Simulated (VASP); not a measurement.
Data:

```
CELL_PARAMETERS angstrom
      4.09648     0.00000     0.00000
      0.00000     4.09648     0.00000
      0.00000     0.00000     3.93262
ATOMIC_POSITIONS crystal
  Sr 0.50000 0.50000 0.50000
  Hf 0.00000 0.00000 0.00000
  O  0.00000 0.50000 0.00000
  O  0.50000 0.00000 0.00000
  O  0.00000 0.00000 0.50000
```

Computed with PBEsol GGA, VASP's PBE PAW potentials (set 64) (plane waves; VASP). Settings: 600 eV cut-off, 6×6×6 Γ-centred mesh, Gaussian smearing of 0.050 eV, potentials Sr_sv Hf_pv O.

Question: Predict the energy per atom (σ→0), pressure.

Answer: 
```json
{
  "energy per atom (σ→0)": "-8.996 eV/atom",
  "pressure": "8.21 GPa"
}
```

Total energies compare only between runs with the same potentials, cut-off and functional.

The structure comes from a computed database's SrHfO3 entry (Pm-3m); how it stands against other phases isn't given here. This cell was strained or had an atom moved on purpose.
